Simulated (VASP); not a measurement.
```
CELL_PARAMETERS angstrom
      5.74645     0.00000     0.00000
      0.00000     4.06336     0.00000
      0.00000     0.00000    27.44614
ATOMIC_POSITIONS crystal
  Ga 0.94485 0.00000 0.66886
  Ga 0.52040 0.50000 0.61510
  Ga 0.01580 0.00000 0.53549
  Ga 0.51580 0.50000 0.46451
  Ga 0.02040 0.00000 0.38490
  Ga 0.44485 0.50000 0.33114
  As 0.26893 0.00000 0.61027
  As 0.73606 0.50000 0.69466
  As 0.26395 0.00000 0.46127
  As 0.76395 0.50000 0.53873
  As 0.23606 0.00000 0.30534
  As 0.76893 0.50000 0.38973
```

Method: PBE GGA, VASP's PBE PAW potentials (set 64) (plane waves; VASP). Numerical set-up: PREC = Normal, 400 eV cut-off, 4×5×1 Γ-centred mesh, Gaussian smearing of 0.050 eV, potentials Ga_d As.

### Question
Estimate the energy per atom (σ→0), band gap (on the k-mesh) with the smallest direct gap where there is one.

### Answer

The band gap (on the k-mesh) comes out as 0.85 eV and the smallest direct gap (on the k-mesh) comes out as 0.85 eV. The energy per atom (σ→0) is -3.995 eV/atom.

Only differences to runs with the same potentials and settings are physical.

The cell is a thin slab with vacuum, built from GaAs (zinc blende): (110) face.
